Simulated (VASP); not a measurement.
Band gaps of AlAs (space group F-43m) from VASP (PAW), without and with spin-orbit coupling. Semilocal levels are at their own relaxed cell, hybrids and mBJ at PBE's; 0.00 means no gap at that level.

The cell of the SCAN run:

```
AlAs
1.0
    0.00000     2.83555     2.83555
    2.83555     0.00000     2.83555
    2.83555     2.83555     0.00000
Al As
1 1
Direct
  0.00000   0.00000   0.00000
  0.25000   0.25000   0.25000
```

```
level  gap without SOC (eV)  gap with SOC (eV)  shift (eV)
-----  --------------------  -----------------  ----------
SCAN                   1.75                [?]         [?]
```

Question: Some entries are withheld; supply them.

Answer: 
- SCAN, gap with SOC (eV): 1.65
- SCAN, shift (eV): -0.10

Only levels that ran to the end are used. Left out are those held back, those with too coarse a band path, GW runs whose mesh misses a band edge, hybrids' fits of cells that aren't cubic and levels without matching references; a question may draw on a part of the rest.

The structure comes from a measured AlAs entry (F-43m) of the Crystallography Open Database, whose conditions weren't checked. It was relaxed first. Symmetry was kept, so distortions that lower it aren't found.
